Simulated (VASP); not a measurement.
Given:

```xyz
5
Lattice="4.4349 0.0000 0.0000 -2.2174 3.8407 0.0000 0.0000 0.0000 24.6478" Properties=species:S:1:pos:R:3 pbc="T T T"
Bi     0.0000     2.5605    10.2748
Bi     0.0000     0.0000    14.3730
Te     0.0000     0.0000     8.5618
Te     2.2174     1.2802    12.3239
Te     0.0000     2.5605    16.0860
```

The numbers are results of PBE GGA, VASP's PBE PAW potentials (set 64) (plane waves; VASP 6.6.1), not measurements. Settings: PREC = Normal, 400 eV cut-off, 12×12×1 Γ-centred mesh, Gaussian smearing of 0.050 eV, potentials Bi_d Te.

Q: What does the run give for the energy per atom (σ→0)?

A: 
energy per atom (σ→0): -3.672 eV/atom

Only differences to runs with the same potentials and settings are physical.

The cell is a sheet with vacuum, built from Bi2Te3 (tetradymite).
